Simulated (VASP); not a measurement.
# NaTe3I (R3m) in VASP: single point with PBE+D4

Aim: the single point of NaTe3I with PBE+D4.

Everything below comes from runs of VASP 6.6.1. Logs are shortened: lines on timing, memory, paths and dates and some standing lists are left out, and cuts for length are marked.

## 1. The cell of the first run

It takes space group R3m (No. 160, trigonal). Conventional cell: a = 6.758 Å, b = 6.758 Å, c = 8.448 Å, α = 90.00°, β = 90.00°, γ = 120.00°. Na (site symmetry 3m) has 12 Te at 3.21 to 3.70 Å and 8 I at 4.12 to 4.30 Å within 4.4 Å. I (site symmetry 3m) has 3 Te at 1.91 Å within 2.5 Å. Te (site symmetry m) has 1 I at 1.91 Å within 2.5 Å.

## 2. Single point, PBE+D4

File INCAR:

```
PREC = Accurate
ENCUT = 520
EDIFF = 1E-6
ISMEAR = 0
SIGMA = 0.1
LREAL = False
LASPH = True
NELM = 60
ALGO = Normal
ISIF = 2
LWAVE = False
LCHARG = False
GGA = PE
IVDW = 13
NBANDS = 24
```

File KPOINTS:

```
Automatic mesh
0
Gamma
  6 6 6
```

File POSCAR:

```
NaTe3I
1.0
    3.3792400000      1.9510100000      2.8159300000
   -3.3792400000      1.9510100000      2.8159300000
    0.0000000000     -3.9020100000      2.8159300000
Na I Te
1 1 3
Direct
    0.0093000000      0.0093000000      0.0093000000
    0.5000000000      0.5000000000      0.5000000000
    0.5442000000      0.1072000000      0.5442000000
    0.5442000000      0.5442000000      0.1072000000
    0.1072000000      0.5442000000      0.5442000000
```

Potentials or basis: VASP PAW PBE potentials, release 64 (Na_pv, I, Te).

Started as:

```console
$ cat potpaw_PBE.64/Na_pv/POTCAR potpaw_PBE.64/I/POTCAR potpaw_PBE.64/Te/POTCAR > POTCAR
$ mpirun -np 1 vasp_std > vasp.out
```

OUTCAR:

```text
PREC = Accurate
   ENCUT = 520
   EDIFF = 1E-6
   ISMEAR = 0
   LREAL = False
   LASPH = True
   NELM = 60
   ISIF = 2
   GGA = PE
   IVDW = 13

 ion  position               nearest neighbor table
   1  0.009  0.009  0.009-   3 3.21   5 3.21   4 3.21
   2  0.500  0.500  0.500-   4 1.91   3 1.91   5 1.91   4 2.94   5 2.94   3 2.94
   3  0.544  0.107  0.544-   2 1.91   2 2.94   5 2.95   4 2.95   1 3.21   4 3.45   4 3.45   5 3.45
                             5 3.45
   4  0.544  0.544  0.107-   2 1.91   2 2.94   5 2.95   3 2.95   1 3.21   3 3.45   5 3.45   3 3.45
                             5 3.45
   5  0.107  0.544  0.544-   2 1.91   2 2.94   3 2.95   4 2.95   1 3.21   4 3.45   4 3.45   3 3.45
                             3 3.45

  LATTYP: Found a trigonal (rhomboedric) cell.
 ALAT       =     4.8119791983
 COS(alpha) =     0.0136730350

  Lattice vectors:

 A1 = (   3.3792400000,   1.9510100000,   2.8159300000)
 A2 = (  -3.3792400000,   1.9510100000,   2.8159300000)
 A3 = (   0.0000000000,  -3.9020100000,   2.8159300000)

Analysis of symmetry for initial positions (statically):
=====================================================================
 Subroutine PRICEL returns:
 Original cell was already a primitive cell.

 Routine SETGRP: Setting up the symmetry group for a
 trigonal (rhombohedral) supercell.

 Subroutine GETGRP returns: Found  6 space group operations
 (whereof  6 operations were pure point group operations)
 out of a pool of 12 trial point group operations.

The static configuration has the point symmetry C_3v.

Analysis of symmetry for dynamics (positions and initial velocities):
=====================================================================
 Subroutine PRICEL returns:
 Original cell was already a primitive cell.

 Routine SETGRP: Setting up the symmetry group for a
 trigonal (rhombohedral) supercell.

 Subroutine GETGRP returns: Found  6 space group operations
 (whereof  6 operations were pure point group operations)
 out of a pool of 12 trial point group operations.

The dynamic configuration has the point symmetry C_3v.

 Subroutine INISYM returns: Found  6 space group operations
 (whereof  6 operations are pure point group operations),
 and found     1 'primitive' translations

----------------------------------------------------------------------------------------

                                     Primitive cell

  volume of cell :     111.3912

  direct lattice vectors                    reciprocal lattice vectors
     3.379240000  1.951010000  2.815930000     0.147962264  0.085425985  0.118374054
    -3.379240000  1.951010000  2.815930000    -0.147962264  0.085425985  0.118374054
     0.000000000 -3.902010000  2.815930000     0.000000000 -0.170851970  0.118374357

  length of vectors
     4.811981376  4.811981376  4.811979198     0.207852946  0.207852946  0.207853035

  position of ions in fractional coordinates (direct lattice)
     0.009300000  0.009300000  0.009300000
     0.500000000  0.500000000  0.500000000
     0.544200000  0.107200000  0.544200000
     0.544200000  0.544200000  0.107200000
     0.107200000  0.544200000  0.544200000

  ion indices of the primitive-cell ions
   primitive index   ion index
                 1           1
                 2           2
                 3           3
                 4           4
                 5           5

----------------------------------------------------------------------------------------

 KPOINTS: Automatic mesh

Automatic generation of k-mesh.
 Grid dimensions read from file:
 generate k-points for:    6    6    6

 Generating k-lattice:

  Cartesian coordinates                     Fractional coordinates (reciprocal lattice)
     0.024660377  0.014237664  0.019729009     0.166666667  0.000000000 -0.000000000
    -0.024660377  0.014237664  0.019729009     0.000000000  0.166666667 -0.000000000
     0.000000000 -0.028475328  0.019729059    -0.000000000 -0.000000000  0.166666667

  Length of vectors
     0.034642158  0.034642158  0.034642173

  Shift w.r.t. Gamma in fractional coordinates (k-lattice)
     0.000000000  0.000000000  0.000000000

 Subroutine IBZKPT returns following result:
 ===========================================

 Found     32 irreducible k-points:

 Following reciprocal coordinates:
            Coordinates               Weight
  0.000000  0.000000  0.000000      1.000000
  0.166667  0.000000  0.000000      6.000000
  0.333333  0.000000  0.000000      6.000000
  0.500000  0.000000  0.000000      3.000000
  0.166667  0.166667  0.000000      6.000000
  0.333333  0.166667  0.000000     12.000000
[... 16 lines left out ...]
  0.500000  0.500000  0.166667      6.000000
 -0.333333  0.500000  0.166667     12.000000
 [... further k-points ...]
   k-points           NKPTS =     32   k-points in BZ     NKDIM =     32   number of bands    NBANDS=     24
   number of dos      NEDOS =    301   number of ions     NIONS =      5
   total plane-waves  NPLWV =  46656
   dimension x,y,z NGX =    36 NGY =   36 NGZ =   36
   dimension x,y,z NGXF=    72 NGYF=   72 NGZF=   72
   ions per type =               1   1   3
   NGX,Y,Z   is equivalent  to a cutoff of  12.44, 12.44, 12.44 a.u.
   NGXF,Y,Z  is equivalent  to a cutoff of  24.87, 24.87, 24.87 a.u.
 SYSTEM =  unknown system
   PREC   = accura    normal or accurate (medium, high low for compatibility)
   ISTART =      0    job   : 0-new  1-cont  2-samecut
   ICHARG =      2    charge: 1-file 2-atom 10-const
   ISPIN  =      1    spin polarized calculation?
   LNONCOLLINEAR =      F non collinear calculations
   LSORBIT =      F    spin-orbit coupling
   LASPH  =      T    aspherical Exc in radial PAW
   ENCUT  =  520.0 eV  38.22 Ry    6.18 a.u.   8.95  8.95  8.95*2*pi/ulx,y,z
   NELM   =     60;   NELMIN=  2; NELMDL= -5     # of ELM steps
   EDIFF  = 0.1E-05   stopping-criterion for ELM
   LREAL  =      F    real-space projection
[... 7 lines left out ...]
   TEBEG  =    0.0;   TEEND  =   0.0 temperature during run
   PSTRESS=    0.0 pullay stress
   NELECT =      32.0000    total number of electrons
   NUPDOWN=      -1.0000    fix difference up-down
   EMIN   =  10.00;   EMAX   =-10.00  energy-range for DOS
   EFERMI =   0.00;   METHOD = LEGACY
   ISMEAR =     0;   SIGMA  =   0.10  broadening in eV -4-tet -1-fermi 0-gaus
   EFERMI_NEDOS =   21; number of points for ismear=-14 and -15
   IALGO  =     38    algorithm
   IMIX   =      4    mixing-type and parameters
     AMIX     =   0.40;   BMIX     =  1.00
     AMIX_MAG =   1.60;   BMIX_MAG =  1.00
  volume/ion in A,a.u.               =      22.28       150.34
  Fermi-wavevector in a.u.,A,eV,Ry     =   1.080209  2.041299 15.875983  1.166852
  Thomas-Fermi vector in A             =   2.216194
   LORBIT       =      0    0 simple, 1 ext, 2 COOP (PROOUT), +10 PAW based schemes
   GGA     = PE    functional components
   LHFCALC =     F    Hartree Fock is set to
   AEXX    =    0.0000 exact exchange contribution
   IVDW    =    13    specifies the selected vdW correction
   LEPSILON=     F    determine dielectric tensor
   LRPA    =     F    only Hartree local field effects (RPA)
 non-spin polarized calculation
 Gauss-broadening in eV      SIGMA  =   0.10
  energy-cutoff  :      520.00
  volume of cell :      111.39
 maximum number of plane-waves:      3040
   NGX = 17   NGY = 17   NGZ = 17

 number of electron      32.0000007 magnetization

 Free energy of the ion-electron system (eV)
  ---------------------------------------------------
  ext. energy  EPLUGINS =         0.00000000
  ---------------------------------------------------
  free energy    TOTEN  =        25.74209984 eV

  energy without entropy =       25.74504580  energy(sigma->0) =       25.74357282

 E-fermi :  10.3394     XC(G=0): -10.1077

 val. band max:       10.3138049097   @ k =   0.5000   0.5000   0.3333
 cond. band min:      10.3648733977   @ k =   0.5000   0.5000   0.3333
 fundamental gap:      0.0510684880
 Fermi energy:        10.3394007066

 k-point     1 :       0.0000    0.0000    0.0000
  band No.  band energies     occupation
      1     -14.8580      2.00000
      2     -14.8579      2.00000
      3     -14.8577      2.00000
      4     -13.3968      2.00000
      5      -4.7499      2.00000
      6      -4.7499      2.00000
[... 16 lines left out ...]
     23      16.7144      0.00000
     24      17.3550      0.00000

 k-point     2 :       0.1667    0.0000    0.0000
  band No.  band energies     occupation
      1     -14.8589      2.00000
      2     -14.8579      2.00000
      3     -14.8577      2.00000
      4     -13.3727      2.00000
      5      -4.9983      2.00000
      6      -4.7279      2.00000
[... 16 lines left out ...]
     23      15.6702      0.00000
     24      16.1685      0.00000

 k-point     3 :       0.3333    0.0000    0.0000
  band No.  band energies     occupation
      1     -14.8608      2.00000
      2     -14.8577      2.00000
      3     -14.8576      2.00000
      4     -13.3232      2.00000
      5      -5.4424      2.00000
      6      -4.6832      2.00000
[... 16 lines left out ...]
     23      16.0337      0.00000
     24      16.2125      0.00000
[... 514 lines left out ...]
 k-point    23 :       0.5000    0.5000    0.1667
  band No.  band energies     occupation
      1     -14.8595      2.00000
      2     -14.8594      2.00000
      3     -14.8577      2.00000
      4     -13.1868      2.00000
      5      -5.7187      2.00000
      6      -5.2921      2.00000
[... 16 lines left out ...]
     23      15.8615      0.00000
     24      16.6062      0.00000

 k-point    24 :      -0.3333    0.5000    0.1667
  band No.  band energies     occupation
      1     -14.8598      2.00000
      2     -14.8590      2.00000
      3     -14.8578      2.00000
      4     -13.2096      2.00000
      5      -5.6542      2.00000
      6      -5.2396      2.00000
[... 16 lines left out ...]
     23      15.8114      0.00000
     24      16.4709      0.00000

 [... further k-points ...]

------------------------ aborting loop because EDIFF is reached ----------------------------------------

  DFT-D4 for vdW energy calculation

  Edisp (eV):   -2.35236

  FORCE on cell =-STRESS in cart. coord.  units (eV):
  Direction    XX          YY          ZZ          XY          YZ          ZX
  --------------------------------------------------------------------------------------
  -------------------------------------------------------------------------------------
  Total     115.98644   115.98662    62.47896     0.00000     0.00007     0.00000
  in kB    1668.27217  1668.27481   898.65602     0.00000     0.00106     0.00000
  external pressure =     1411.73 kB  Pullay stress =        0.00 kB

 VOLUME and BASIS-vectors are now :
 -----------------------------------------------------------------------------
  energy-cutoff  :      520.00
  volume of cell :      111.39
      direct lattice vectors                 reciprocal lattice vectors
     3.379240000  1.951010000  2.815930000     0.147962264  0.085425985  0.118374054
    -3.379240000  1.951010000  2.815930000    -0.147962264  0.085425985  0.118374054
     0.000000000 -3.902010000  2.815930000     0.000000000 -0.170851970  0.118374357

 POSITION                                       TOTAL-FORCE (eV/Angst)
 -----------------------------------------------------------------------------------
      0.00000      0.00000      0.07856         0.000000      0.000000      0.198232
      0.00000      0.00000      4.22389         0.000000      0.000065     54.740296
      1.47673     -0.85259      3.36673        35.813229    -20.676815    -18.312842
      0.00000      1.70518      3.36673         0.000000     41.353566    -18.312842
     -1.47673     -0.85259      3.36673       -35.813229    -20.676815    -18.312842
 -----------------------------------------------------------------------------------
    total drift:                                0.000000     -0.000006      0.000627

  FREE ENERGIE OF THE ION-ELECTRON SYSTEM (eV)
  ---------------------------------------------------
  free  energy   TOTEN  =        23.3897442805 eV

  energy  without entropy=       23.3926902352  energy(sigma->0) =       23.39121726
```

It took 55 s on 1 thread of Intel Xeon Platinum 8259CL at 2.50GHz (Skylake/Cascade Lake), shared host; peak memory 0.26 GiB.

What came out:

* Free energy: 23.3897 eV
* Pressure: 141.2 GPa
* Largest force: 54.740 eV/Å
* Band gap on the k mesh: 0.05 eV
* Dispersion energy per atom: -0.470 eV

Forces on the atoms (eV/Å):
```
Na    0.000   0.000   0.198
I     0.000   0.000  54.740
Te   35.813 -20.677 -18.313
Te    0.000  41.354 -18.313
Te  -35.813 -20.677 -18.313
```

Caveat: atoms lie so close that the PAW spheres overlap strongly, which falsifies energies and pressures; the stress differs along the axes, from 90 to 167 GPa; semilocal functionals underestimate gaps, and a narrow one can read as zero; spin-orbit coupling is left out, which moves the levels of the heavy elements; forces of over 1 eV/Å act on the atoms, so gaps and moduli don't describe the material at rest.
